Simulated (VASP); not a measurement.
Output of a VASP run:

### OUTCAR
```
 ion  position               nearest neighbor table
   1  0.000  0.500  0.500-   2 2.70   3 2.70   4 2.70   3 2.70   4 2.70   2 2.70   4 2.70   4 2.70
                             2 2.70   3 2.70   3 2.70   2 2.70
   2  0.500  0.000  0.500-   1 2.70   3 2.70   4 2.70   3 2.70   4 2.70   1 2.70   3 2.70   3 2.70
                             1 2.70   4 2.70   4 2.70   1 2.70
   3  0.500  0.500  0.000-   1 2.70   2 2.70   4 2.70   1 2.70   2 2.70   2 2.70   4 2.70   2 2.70
                             1 2.70   4 2.70   1 2.70   4 2.70
   4  0.000  0.000  0.000-   1 2.70   2 2.70   3 2.70   1 2.70   2 2.70   1 2.70   3 2.70   1 2.70
                             2 2.70   3 2.70   2 2.70   3 2.70
  LATTYP: Found a simple cubic cell.
 ALAT       =     3.8125706541
 Subroutine PRICEL returns:
 Original cell was already a primitive cell.
 Subroutine GETGRP returns: Found 48 space group operations
The static configuration has the point symmetry O_h .
The dynamic configuration has the point symmetry O_h .
 Subroutine INISYM returns: Found 48 space group operations
 Subroutine IBZKPT returns following result:
 Found     35 irreducible k-points:

 Following reciprocal coordinates:
            Coordinates               Weight
  0.000000  0.000000  0.000000      1.000000
  0.111111  0.000000  0.000000      6.000000
  0.222222  0.000000  0.000000      6.000000
  0.333333  0.000000  0.000000      6.000000
  0.444444  0.000000  0.000000      6.000000
  0.111111  0.111111  0.000000     12.000000
  0.222222  0.111111  0.000000     24.000000
  0.333333  0.111111  0.000000     24.000000
  0.444444  0.111111  0.000000     24.000000
  0.222222  0.222222  0.000000     12.000000
  0.333333  0.222222  0.000000     24.000000
  0.444444  0.222222  0.000000     24.000000
  0.333333  0.333333  0.000000     12.000000
  0.444444  0.333333  0.000000     24.000000
  0.444444  0.444444  0.000000     12.000000
  0.111111  0.111111  0.111111      8.000000
  0.222222  0.111111  0.111111     24.000000
  0.333333  0.111111  0.111111     24.000000
  0.444444  0.111111  0.111111     24.000000
  0.222222  0.222222  0.111111     24.000000
  0.333333  0.222222  0.111111     48.000000
  0.444444  0.222222  0.111111     48.000000
  0.333333  0.333333  0.111111     24.000000
  0.444444  0.333333  0.111111     48.000000
  0.444444  0.444444  0.111111     24.000000
  0.222222  0.222222  0.222222      8.000000
  0.333333  0.222222  0.222222     24.000000
  0.444444  0.222222  0.222222     24.000000
  0.333333  0.333333  0.222222     24.000000
  0.444444  0.333333  0.222222     48.000000
  0.444444  0.444444  0.222222     24.000000
  0.333333  0.333333  0.333333      8.000000
  0.444444  0.333333  0.333333     24.000000
  0.444444  0.444444  0.333333     24.000000
  0.444444  0.444444  0.444444      8.000000
   k-points           NKPTS =     35   k-points in BZ     NKDIM =     35   number of bands    NBANDS=     26
   number of dos      NEDOS =    601   number of ions     NIONS =      4
   total plane-waves  NPLWV =  21952
   dimension x,y,z NGX =    28 NGY =   28 NGZ =   28
   dimension x,y,z NGXF=    56 NGYF=   56 NGZF=   56
   ions per type =               3   1
   PREC   = accura    normal or accurate (medium, high low for compatibility)
   ISTART =      0    job   : 0-new  1-cont  2-samecut
   ICHARG =      2    charge: 1-file 2-atom 10-const
   ISPIN  =      1    spin polarized calculation?
   LNONCOLLINEAR =      F non collinear calculations
   LSORBIT =      F    spin-orbit coupling
   INIWAV =      1    electr: 0-lowe 1-rand  2-diag
   ENCUT  =  520.0 eV  38.22 Ry    6.18 a.u.   7.09  7.09  7.09*2*pi/ulx,y,z
   NELM   =    100;   NELMIN=  2; NELMDL= -5     # of ELM steps
   EDIFF  = 0.1E-06   stopping-criterion for ELM
   LREAL  =      F    real-space projection
   NLSPLINE    = F    spline interpolate recip. space projectors
   LMAXMIX     =    6 max onsite mixed and CHGCAR
   VOSKOWN=      0    Vosko Wilk Nusair interpolation
   EDIFFG = 0.1E-05   stopping-criterion for IOM
   NSW    =      0    number of steps for IOM
   NBLOCK =      1;   KBLOCK =      1    inner block; outer block
...
```

### OSZICAR
```
       N       E                     dE             d eps       ncg     rms          rms(c)
DAV:   1     0.354392585430E+03    0.35439E+03   -0.20701E+04  1876   0.269E+03
DAV:   2     0.184613297251E+02   -0.33593E+03   -0.32666E+03  1826   0.440E+02
DAV:   3    -0.143060264245E+02   -0.32767E+02   -0.31594E+02  2406   0.176E+02
DAV:   4    -0.153164672281E+02   -0.10104E+01   -0.10027E+01  2564   0.337E+01
DAV:   5    -0.153269196362E+02   -0.10452E-01   -0.10449E-01  2634   0.306E+00    0.143E+01
DAV:   6    -0.140872698033E+02    0.12396E+01   -0.24970E+01  2068   0.112E+02    0.727E+00
DAV:   7    -0.130091806895E+02    0.10781E+01   -0.64816E+00  2230   0.840E+01    0.436E+00
DAV:   8    -0.130135317664E+02   -0.43511E-02   -0.47513E-01  2440   0.760E+00    0.304E+00
DAV:   9    -0.130270632981E+02   -0.13532E-01   -0.38919E-01  2814   0.151E+01    0.229E+00
DAV:  10    -0.129864695817E+02    0.40594E-01   -0.20253E-01  2894   0.125E+01    0.146E-01
DAV:  11    -0.129879188362E+02   -0.14493E-02   -0.19374E-02  2544   0.156E+00    0.243E-01
DAV:  12    -0.129876278400E+02    0.29100E-03   -0.39948E-04  2664   0.232E-01    0.107E-01
DAV:  13    -0.129874648198E+02    0.16302E-03   -0.24272E-04  2632   0.163E-01    0.230E-02
DAV:  14    -0.129874526037E+02    0.12216E-04   -0.25940E-05  2444   0.532E-02    0.132E-02
DAV:  15    -0.129874485877E+02    0.40160E-05   -0.97928E-07  2278   0.134E-02    0.423E-03
DAV:  16    -0.129874489951E+02   -0.40741E-06   -0.18070E-07  1220   0.917E-03    0.172E-03
DAV:  17    -0.129874492493E+02   -0.25416E-06   -0.31057E-08  1016   0.392E-03    0.821E-05
DAV:  18    -0.129874496755E+02   -0.42625E-06   -0.22392E-08   992   0.150E-03    0.444E-04
DAV:  19    -0.129874495858E+02    0.89697E-07   -0.53174E-09   994   0.137E-03
   1 F= -.12987450E+02 E0= -.12987450E+02  d E =0.000000E+00
```

File OUTCAR:
```
------------------------ aborting loop because EDIFF is reached ----------------------------------------
  FORCE on cell =-STRESS in cart. coord.  units (eV):
  Direction    XX          YY          ZZ          XY          YZ          ZX
  --------------------------------------------------------------------------------------
  Total       -0.0503757     -0.0503757     -0.0503757     -0.0000000     -0.0000000     -0.0000000
  in kB       -1.4563916     -1.4563916     -1.4563916     -0.0000000     -0.0000000     -0.0000000
  external PRESSURE =      -1.4563916 kB  Pullay stress =       0.0000000 kB
  volume of cell :       55.42
      direct lattice vectors                 reciprocal lattice vectors
     3.812570654  0.000000000  0.000000000     0.262290221  0.000000000  0.000000000
     0.000000000  3.812570654  0.000000000     0.000000000  0.262290221  0.000000000
     0.000000000  0.000000000  3.812570654     0.000000000  0.000000000  0.262290221
  FREE ENERGIE OF THE ION-ELECTRON SYSTEM (eV)
  ---------------------------------------------------
  free  energy   TOTEN  =       -12.9874495858 eV

  energy  without entropy=      -12.9874495858  energy(sigma->0) =      -12.98744959

 total charge

# of ion       s       p       d       tot
------------------------------------------
    1        0.395   0.311   9.194   9.899
    2        0.395   0.311   9.194   9.899
    3        0.395   0.311   9.194   9.899
    4        0.633   0.438   8.663   9.734
--------------------------------------------------
tot          1.816   1.370  36.245  39.432
```
(Selected blocks of OUTCAR.)

**POSCAR**
```
Cu3Au
1
    3.8125706541     0.0000000000     0.0000000000
    0.0000000000     3.8125706541     0.0000000000
    0.0000000000     0.0000000000     3.8125706541
Cu Au
3 1
Direct
  0.0000000000   0.5000000000   0.5000000000
  0.5000000000   0.0000000000   0.5000000000
  0.5000000000   0.5000000000   0.0000000000
  0.0000000000   0.0000000000   0.0000000000
```

Q: Reconstruct the remaining input files.

A: One answer among several that fit: the input of the run itself, revPBE GGA, plane waves, VASP's PBE PAW potentials (set 64).

File KPOINTS:
```
K-points
0
Gamma
 9 9 9
```

### INCAR
```
ALGO = Normal
EDIFF = 1E-7
ENCUT = 520
GGA = RE
ISIF = 2
ISMEAR = -5
LASPH = .True.
LCHARG = .True.
LMAXMIX = 6
LORBIT = 11
LREAL = .False.
LWAVE = .False.
NEDOS = 601
NELM = 100
PREC = Accurate
SYSTEM = Cu3Au
```

POTCAR, in this order: Cu Au (PBE.64 set). Program: vasp_std.

For a metal the tetrahedron method with Blöchl corrections gives inexact stress and forces.

The compound is Cu3Au in the L1_2 structure. It was relaxed first, which changed the volume by +5 %.
